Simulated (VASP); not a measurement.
# LaGe2Rh2 (I4/mmm) in VASP: single point with r2SCAN

Aim: the single point of LaGe2Rh2 with r2SCAN.

All numbers are computed with VASP 6.6.1; they aren't measurements. Logs are shortened: lines on timing, memory, paths and dates and some standing lists are left out, and cuts for length are marked.

## (1) The cell of the first run

Symmetry: I4/mmm, No. 139, tetragonal system. The conventional cell has a = 4.265 Å, b = 4.265 Å, c = 10.021 Å, α = 90.00°, β = 90.00°, γ = 90.00°. La (site symmetry 4/mmm) has 10 Ge at 3.27 to 3.76 Å and 8 Rh at 3.29 Å and 4 La at 4.26 Å within 4.3 Å. Ge (site symmetry 4mm) has 4 Rh at 2.47 Å and 1 Ge at 2.51 Å and 4 La at 3.27 Å within 3.3 Å. Within 3.3 Å of Rh (site symmetry -4m2) lie 4 Ge at 2.47 Å and 4 Rh at 3.02 Å and 4 La at 3.29 Å.

## (2) Single point, r2SCAN

POSCAR reads:

```
LaGe2Rh2
1.0
    0.0000000000      4.2647930000      0.0000000000
    4.2647930000      0.0000000000      0.0000000000
    2.1323970000      2.1323970000     -5.0105980000
La Ge Rh
1 2 2
Direct
    0.0000000000      0.0000000000      0.0000000000
    0.3750000000      0.3750000000      0.2500000000
    0.6250000000      0.6250000000      0.7500000000
    0.7500000000      0.2500000000      0.5000000000
    0.2500000000      0.7500000000      0.5000000000
```

INCAR.step1 reads:

```
PREC = Accurate
ENCUT = 520
ISMEAR = -1
SIGMA = 0.1
LREAL = False
LASPH = True
NELM = 60
NBANDS = 42
GGA = PE
ALGO = Normal
EDIFF = 1E-4
LWAVE = True
LCHARG = False
```

INCAR.step2 reads:

```
PREC = Accurate
ENCUT = 520
EDIFF = 1E-6
ISMEAR = -1
SIGMA = 0.1
LREAL = False
LASPH = True
NELM = 60
ALGO = Normal
ISIF = 2
LWAVE = False
LCHARG = False
METAGGA = R2SCAN
LMIXTAU = True
NBANDS = 42
ISTART = 1
```

KPOINTS reads:

```
Automatic mesh
0
Gamma
  9 9 9
```

Potentials or basis: VASP PAW PBE potentials, release 64 (La, Ge_d, Rh_pv).

Launch:

```console
$ cat potpaw_PBE.64/La/POTCAR potpaw_PBE.64/Ge_d/POTCAR potpaw_PBE.64/Rh_pv/POTCAR > POTCAR
$ cp INCAR.step1 INCAR
$ mpirun -np 1 vasp_std > vasp.out
$ cp INCAR.step2 INCAR
$ mpirun -np 1 vasp_std > vasp.out
```

OUTCAR:

```text
PREC = Accurate
   ENCUT = 520
   EDIFF = 1E-6
   ISMEAR = -1
   LREAL = False
   LASPH = True
   NELM = 60
   ISIF = 2
   METAGGA = R2SCAN
   ISTART = 1

 ion  position               nearest neighbor table
   1  0.000  0.000  0.000-   3 3.27   2 3.27   3 3.27   2 3.27   2 3.27   3 3.27   3 3.27   2 3.27
                             4 3.29   5 3.29   5 3.29   4 3.29   5 3.29   4 3.29   5 3.29   4 3.29
   2  0.375  0.375  0.250-   5 2.47   4 2.47   4 2.47   5 2.47   3 2.51   1 3.27   1 3.27   1 3.27
                             1 3.27
   3  0.625  0.625  0.750-   5 2.47   4 2.47   4 2.47   5 2.47   2 2.51   1 3.27   1 3.27   1 3.27
                             1 3.27
   4  0.750  0.250  0.500-   2 2.47   3 2.47   3 2.47   2 2.47   5 3.02   5 3.02   5 3.02   5 3.02
                             1 3.29   1 3.29   1 3.29   1 3.29
   5  0.250  0.750  0.500-   2 2.47   3 2.47   3 2.47   2 2.47   4 3.02   4 3.02   4 3.02   4 3.02
                             1 3.29   1 3.29   1 3.29   1 3.29

  LATTYP: Found a body centered tetragonal cell.
 ALAT       =     4.2647930000
 C/A-ratio  =     2.3497496830

  Lattice vectors:

 A1 = (  -2.1323970000,   2.1323960000,   5.0105980000)
 A2 = (   2.1323960000,  -2.1323970000,   5.0105980000)
 A3 = (   2.1323970000,   2.1323970000,  -5.0105980000)

Analysis of symmetry for initial positions (statically):
=====================================================================
 Subroutine PRICEL returns:
 Original cell was already a primitive cell.

 Routine SETGRP: Setting up the symmetry group for a
 body centered tetragonal supercell.

 Subroutine GETGRP returns: Found 16 space group operations
 (whereof 16 operations were pure point group operations)
 out of a pool of 16 trial point group operations.

The static configuration has the point symmetry D_4h.

Analysis of symmetry for dynamics (positions and initial velocities):
=====================================================================
 Subroutine PRICEL returns:
 Original cell was already a primitive cell.

 Routine SETGRP: Setting up the symmetry group for a
 body centered tetragonal supercell.

 Subroutine GETGRP returns: Found 16 space group operations
 (whereof 16 operations were pure point group operations)
 out of a pool of 16 trial point group operations.

The dynamic configuration has the point symmetry D_4h.

 Subroutine INISYM returns: Found 16 space group operations
 (whereof 16 operations are pure point group operations),
 and found     1 'primitive' translations

----------------------------------------------------------------------------------------

                                     Primitive cell

  volume of cell :      91.1351

  direct lattice vectors                    reciprocal lattice vectors
     0.000000000  4.264793000  0.000000000     0.000000000  0.234477969  0.099788512
     4.264793000  0.000000000  0.000000000     0.234477969  0.000000000  0.099788512
     2.132397000  2.132397000 -5.010598000     0.000000000  0.000000000 -0.199576977

  length of vectors
     4.264793000  4.264793000  5.848104501     0.254828697  0.254828697  0.199576977

  position of ions in fractional coordinates (direct lattice)
     0.000000000  0.000000000  0.000000000
     0.375000000  0.375000000  0.250000000
     0.625000000  0.625000000  0.750000000
     0.750000000  0.250000000  0.500000000
     0.250000000  0.750000000  0.500000000

  ion indices of the primitive-cell ions
   primitive index   ion index
                 1           1
                 2           2
                 3           3
                 4           4
                 5           5

----------------------------------------------------------------------------------------

 KPOINTS: Automatic mesh

Automatic generation of k-mesh.
 Grid dimensions read from file:
 generate k-points for:    9    9    9

 Generating k-lattice:

  Cartesian coordinates                     Fractional coordinates (reciprocal lattice)
     0.000000000  0.026053108  0.011087612     0.111111111  0.000000000 -0.000000000
     0.026053108  0.000000000  0.011087612     0.000000000  0.111111111 -0.000000000
     0.000000000  0.000000000 -0.022175220     0.000000000  0.000000000  0.111111111

  Length of vectors
     0.028314300  0.028314300  0.022175220

  Shift w.r.t. Gamma in fractional coordinates (k-lattice)
     0.000000000  0.000000000  0.000000000

 Subroutine IBZKPT returns following result:
 ===========================================

 Found     75 irreducible k-points:

 Following reciprocal coordinates:
            Coordinates               Weight
  0.000000  0.000000  0.000000      1.000000
  0.111111  0.000000  0.000000      8.000000
  0.222222  0.000000  0.000000      8.000000
  0.333333  0.000000  0.000000      8.000000
  0.444444  0.000000  0.000000      8.000000
  0.111111  0.111111  0.000000      8.000000
[... 16 lines left out ...]
 -0.333333  0.333333  0.000000      4.000000
  0.444444  0.444444  0.000000      8.000000
 [... further k-points ...]
   k-points           NKPTS =     75   k-points in BZ     NKDIM =     75   number of bands    NBANDS=     42
   number of dos      NEDOS =    301   number of ions     NIONS =      5
   total plane-waves  NPLWV =  49152
   dimension x,y,z NGX =    32 NGY =   32 NGZ =   48
   dimension x,y,z NGXF=    64 NGYF=   64 NGZF=   96
   ions per type =               1   2   2
   NGX,Y,Z   is equivalent  to a cutoff of  12.47, 12.47, 13.65 a.u.
   NGXF,Y,Z  is equivalent  to a cutoff of  24.95, 24.95, 27.29 a.u.
 SYSTEM =  unknown system
   PREC   = accura    normal or accurate (medium, high low for compatibility)
   ISTART =      1    job   : 0-new  1-cont  2-samecut
   ICHARG =      0    charge: 1-file 2-atom 10-const
   ISPIN  =      1    spin polarized calculation?
   LNONCOLLINEAR =      F non collinear calculations
   LSORBIT =      F    spin-orbit coupling
   LASPH  =      T    aspherical Exc in radial PAW
   ENCUT  =  520.0 eV  38.22 Ry    6.18 a.u.   7.93  7.93 10.87*2*pi/ulx,y,z
   NELM   =     60;   NELMIN=  2; NELMDL=  0     # of ELM steps
   EDIFF  = 0.1E-05   stopping-criterion for ELM
   LREAL  =      F    real-space projection
   EDIFFG = 0.1E-04   stopping-criterion for IOM
   NSW    =      0    number of steps for IOM
   IBRION =     -1    ionic relax: 0-MD 1-quasi-New 2-CG
   NFREE  =      0    steps in history (QN), initial steepest desc. (CG)
   ISIF   =      2    stress and relaxation
   ISYM   =      2    0-nonsym 1-usesym 2-fastsym
   POTIM  = 0.5000    time-step for ionic-motion
   TEBEG  =    0.0;   TEEND  =   0.0 temperature during run
   PSTRESS=    0.0 pullay stress
   NELECT =      69.0000    total number of electrons
   NUPDOWN=      -1.0000    fix difference up-down
   EMIN   =  10.00;   EMAX   =-10.00  energy-range for DOS
   EFERMI =   0.00;   METHOD = LEGACY
   ISMEAR =    -1;   SIGMA  =   0.10  broadening in eV -4-tet -1-fermi 0-gaus
   EFERMI_NEDOS =   21; number of points for ismear=-14 and -15
   IALGO  =     38    algorithm
   IMIX   =      4    mixing-type and parameters
     AMIX     =   0.40;   BMIX     =  1.00
     AMIX_MAG =   1.60;   BMIX_MAG =  1.00
  volume/ion in A,a.u.               =      18.23       123.00
  Fermi-wavevector in a.u.,A,eV,Ry     =   1.492093  2.819648 30.291235  2.226343
  Thomas-Fermi vector in A             =   2.604665
   LORBIT       =      0    0 simple, 1 ext, 2 COOP (PROOUT), +10 PAW based schemes
   METAGGA = R2SCAN    functional components
   LHFCALC =     F    Hartree Fock is set to
   AEXX    =    0.0000 exact exchange contribution
   IVDW    =     0    specifies the selected vdW correction
   LEPSILON=     F    determine dielectric tensor
   LRPA    =     F    only Hartree local field effects (RPA)
 non-spin polarized calculation
  energy-cutoff  :      520.00
  volume of cell :       91.14
 maximum number of plane-waves:      2474
   NGX = 15   NGY = 15   NGZ = 21

 number of electron      69.0000025 magnetization

 Free energy of the ion-electron system (eV)
  ---------------------------------------------------
  ext. energy  EPLUGINS =         0.00000000
  ---------------------------------------------------
  free energy    TOTEN  =      -110.56892560 eV

  energy without entropy =     -110.45962459  energy(sigma->0) =     -110.51427509

 E-fermi :   9.7364     XC(G=0): -12.9918

 val. band max:        9.7325432505   @ k =  -0.1111   0.0000   0.3333
 cond. band min:       9.7408235195   @ k =   0.4444   0.0000   0.0000
 fundamental gap:      0.0082802690
 Fermi energy:         9.7363735570

 k-point     1 :       0.0000    0.0000    0.0000
  band No.  band energies     occupation
      1     -38.3900      2.00000
      2     -38.3900      2.00000
      3     -38.2673      2.00000
      4     -38.2673      2.00000
      5     -38.1913      2.00000
      6     -38.1635      2.00000
[... 34 lines left out ...]
     41      12.5546      0.00000
     42      12.6359      0.00000

 k-point     2 :       0.1111    0.0000    0.0000
  band No.  band energies     occupation
      1     -38.3866      2.00000
      2     -38.3863      2.00000
      3     -38.2713      2.00000
      4     -38.2710      2.00000
      5     -38.1904      2.00000
      6     -38.1643      2.00000
[... 34 lines left out ...]
     41      12.5609      0.00000
     42      12.6246      0.00000

 k-point     3 :       0.2222    0.0000    0.0000
  band No.  band energies     occupation
      1     -38.3767      2.00000
      2     -38.3757      2.00000
      3     -38.2827      2.00000
      4     -38.2817      2.00000
      5     -38.1879      2.00000
      6     -38.1666      2.00000
[... 897 lines left out ...]
      4     -38.2583      2.00000
      5     -38.1801      2.00000
      6     -38.1733      2.00000
[... 34 lines left out ...]
     41      12.4606      0.00000
     42      12.4841      0.00000

 k-point    24 :       0.4444    0.4444    0.0000
  band No.  band energies     occupation
      1     -38.4056      2.00000
      2     -38.4019      2.00000
      3     -38.2594      2.00000
      4     -38.2557      2.00000
      5     -38.1771      2.00000
      6     -38.1760      2.00000
[... 34 lines left out ...]
     41      12.4413      0.00000
     42      12.4532      0.00000

 [... further k-points ...]

------------------------ aborting loop because EDIFF is reached ----------------------------------------

  FORCE on cell =-STRESS in cart. coord.  units (eV):
  Direction    XX          YY          ZZ          XY          YZ          ZX
  --------------------------------------------------------------------------------------
  -------------------------------------------------------------------------------------
  Total        0.1433361      0.1433361      4.1681787      0.0000000     -0.0000004     -0.0000004
  in kB        2.5198840      2.5198840     73.2776332      0.0000000     -0.0000073     -0.0000073
  external PRESSURE =      26.1058004 kB  Pullay stress =       0.0000000 kB

 VOLUME and BASIS-vectors are now :
 -----------------------------------------------------------------------------
  energy-cutoff  :      520.00
  volume of cell :       91.14
      direct lattice vectors                 reciprocal lattice vectors
     0.000000000  4.264793000  0.000000000     0.000000000  0.234477969  0.099788512
     4.264793000  0.000000000  0.000000000     0.234477969  0.000000000  0.099788512
     2.132397000  2.132397000 -5.010598000     0.000000000  0.000000000 -0.199576977

 POSITION                                       TOTAL-FORCE (eV/Angst)
 -----------------------------------------------------------------------------------
      0.00000      0.00000      0.00000        -0.000000     -0.000000      0.000000
      2.13240      2.13240     -1.25265         0.000000      0.000000     -0.352579
      4.26479      4.26479     -3.75795        -0.000000     -0.000000      0.352579
      2.13240      4.26479     -2.50530        -0.000000      0.000000      0.000000
      4.26479      2.13240     -2.50530         0.000000      0.000000     -0.000000
 -----------------------------------------------------------------------------------
    total drift:                                0.000000      0.000000      0.000000

  FREE ENERGIE OF THE ION-ELECTRON SYSTEM (eV)
  ---------------------------------------------------
  free  energy   TOTEN  =      -110.5689255969 eV

  energy  without entropy=     -110.4596245885  energy(sigma->0) =     -110.51427509
```

It took 17 min on 1 thread of Intel Xeon Platinum 8488C (Sapphire Rapids), shared host; peak memory 0.44 GiB.

What came out:

| Property | Result |
| --- | --- |
| Free energy | -110.5689 eV |
| Pressure | 2.6 GPa |
| Largest force | 0.353 eV/Å |
| Band gap on the k mesh | zero (an odd number of electrons rules out a gap without spin polarisation) |

Forces in eV/Å, atoms in the order of the input:
```
La   0.000  0.000  0.000
Ge   0.000  0.000 -0.353
Ge   0.000  0.000  0.353
Rh   0.000  0.000  0.000
Rh   0.000  0.000  0.000
```

Stress tensor (GPa, compression positive):
```
0.25 0.00 0.00
0.00 0.25 0.00
0.00 0.00 7.33
```

Caveat: the stress differs along the axes, from 0 to 7 GPa; the PAW data sets were made with another functional, which shifts forces and pressure a little; spin-orbit coupling is left out, which moves the levels of the heavy elements.
